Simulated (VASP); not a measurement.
Calculation: PBE GGA with D3 dispersion (Becke-Johnson damping), VASP's PBE PAW potentials (set 64) (plane waves; VASP).

Input for VASP

INCAR:
```
# general
SYSTEM   =  SnS2, 3 layers
PREC     =  Normal
ENCUT    =  400
LREAL    =  .FALSE.
LASPH    =  .TRUE.
SYMPREC  =  1E-4

# electronic loop
EDIFF    =  1E-6
NELM     =  100
NELMIN   =  4
ALGO     =  Normal
LMAXMIX  =  4

# smearing
ISMEAR   =  0
SIGMA    =  0.05

# functional
GGA      =  PE
IVDW     =  12

# output
LWAVE    =  .TRUE.
LCHARG   =  .FALSE.
LORBIT   =  11
LVHAR    =  .TRUE.
```

File KPOINTS:
```
Automatic mesh
0
Gamma
12 12 1
0 0 0
```

File POSCAR:
```
SnS2, 3 layers
1.0
  3.6590962511   0.0000000000   0.0000000000
 -1.8295481256   3.1688705949   0.0000000000
  0.0000000000   0.0000000000  30.5973053433
S Sn
6 3
Cart
  1.8295499551   1.0562891420   7.9443593809
 -0.0000018296   2.1125814529  10.9140673312
  1.8295499551   1.0562891420  13.8153959309
 -0.0000018296   2.1125814529  16.7819094124
  1.8295499551   1.0562891420  19.6832380121
 -0.0000018296   2.1125814529  22.6529459624
  1.8295481255   3.1688705949   9.4295539469
  3.6590962511   0.0000000000  15.2986526717
  3.6590962511   0.0000000000  21.1677513964
```

POTCAR, in this order: S Sn (PBE.64 set). Program: vasp_std. Read from the step before: WAVECAR.

The resulting files:

File OUTCAR:
```
 ion  position               nearest neighbor table
   1  0.667  0.333  0.260-   7 2.58   7 2.58   7 2.58
   2  0.333  0.667  0.357-   7 2.58   7 2.58   7 2.58
   3  0.667  0.333  0.452-   8 2.58   8 2.58   8 2.58
   4  0.333  0.667  0.548-   8 2.58   8 2.58   8 2.58
   5  0.667  0.333  0.643-   9 2.58   9 2.58   9 2.58
   6  0.333  0.667  0.740-   9 2.58   9 2.58   9 2.58
   7  0.000  0.000  0.308-   2 2.58   2 2.58   2 2.58   1 2.58   1 2.58   1 2.58
   8  0.000  0.000  0.500-   3 2.58   4 2.58   3 2.58   4 2.58   3 2.58   4 2.58
   9  0.000  0.000  0.692-   5 2.58   5 2.58   5 2.58   6 2.58   6 2.58   6 2.58
  LATTYP: Found a hexagonal cell.
 ALAT       =     3.6590962511
 C/A-ratio  =     8.3619842834
 Subroutine PRICEL returns:
 Original cell was already a primitive cell.
 Subroutine GETGRP returns: Found 12 space group operations
The static configuration has the point symmetry D_3d.
The dynamic configuration has the point symmetry D_3d.
 Subroutine INISYM returns: Found 12 space group operations
 Subroutine IBZKPT returns following result:
 Found     19 irreducible k-points:

 Following reciprocal coordinates:
            Coordinates               Weight
  0.000000  0.000000  0.000000      1.000000
...
```

File OSZICAR:
```
       N       E                     dE             d eps       ncg     rms          rms(c)
DAV:   1    -0.396279080311E+02   -0.39628E+02   -0.63815E-04  1232   0.352E-01    0.156E-03
DAV:   2    -0.396279081182E+02   -0.87086E-07   -0.24028E-07   844   0.331E-03    0.687E-04
DAV:   3    -0.396279081241E+02   -0.59272E-08   -0.76241E-08   806   0.163E-03    0.437E-04
DAV:   4    -0.396279081169E+02    0.72819E-08   -0.32896E-08   806   0.989E-04
   1 F= -.42271564E+02 E0= -.42271564E+02  d E =-.326879E-13
```

OUTCAR:
```
------------------------ aborting loop because EDIFF is reached ----------------------------------------
 Edisp (eV)   -2.64366
  FORCE on cell =-STRESS in cart. coord.  units (eV):
  Direction    XX          YY          ZZ          XY          YZ          ZX
  --------------------------------------------------------------------------------------
  Total       0.05791     0.05791    -0.31764    -0.00000     0.00000     0.00000
  in kB       0.26150     0.26150    -1.43442    -0.00000     0.00000     0.00000
  external pressure =       -0.30 kB  Pullay stress =        0.00 kB
  volume of cell :      354.78
      direct lattice vectors                 reciprocal lattice vectors
     3.659096251  0.000000000  0.000000000     0.273291526  0.157784922  0.000000000
    -1.829548126  3.168870595  0.000000000     0.000000000  0.315569844  0.000000000
     0.000000000  0.000000000 30.597305343     0.000000000  0.000000000  0.032682617
  FREE ENERGIE OF THE ION-ELECTRON SYSTEM (eV)
  ---------------------------------------------------
  free  energy   TOTEN  =       -42.2715643889 eV

  energy  without entropy=      -42.2715643889  energy(sigma->0) =      -42.27156439

 total charge

# of ion       s       p       d       tot
------------------------------------------
    1        1.365   2.334   0.000   3.699
    2        1.367   2.332   0.000   3.700
    3        1.367   2.332   0.000   3.700
    4        1.367   2.332   0.000   3.700
    5        1.367   2.332   0.000   3.700
    6        1.365   2.334   0.000   3.699
    7        1.231   1.551   0.391   3.173
    8        1.233   1.554   0.391   3.178
    9        1.231   1.551   0.391   3.173
--------------------------------------------------
tot         11.894  18.653   1.172  31.720
```
(Selected blocks of OUTCAR.)

The cell is a sheet with vacuum, built from SnS2 (1T layered).
